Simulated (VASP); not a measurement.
Energy against volume of VN (rock salt). Calculation: rev-vdW-DF2, VASP's PBE PAW potentials (set 64) (plane waves; VASP 6.6.1). Run with 520 eV cut-off, 15×15×15 Γ-centred mesh, first-order Methfessel-Paxton smearing of 0.10 eV, potentials V_sv N.

```
V (Å³/atom)  E (eV/atom)
-----------  -----------
8.105           -7.82847
8.364           -7.85545
8.622           -7.86380
8.881           -7.85626
```

**Question.** Fit these four points and predict the energy of the run at 9.140 Å³/atom.

**Answer.** A cubic in V^(−2/3), the third-order Birch-Murnaghan form, passes through the four points with V0 = 8.62 Å³/atom and B0 = 328 GPa, and gives -7.8351 eV/atom there. The run gave -7.8352 eV/atom, -0.1 meV/atom from the fit; all five points give B0 = 327 GPa.

The compound is VN in the rock salt structure, which distorts at low temperature. It was relaxed first. The run is not spin-polarised, so no magnetic state was tried.
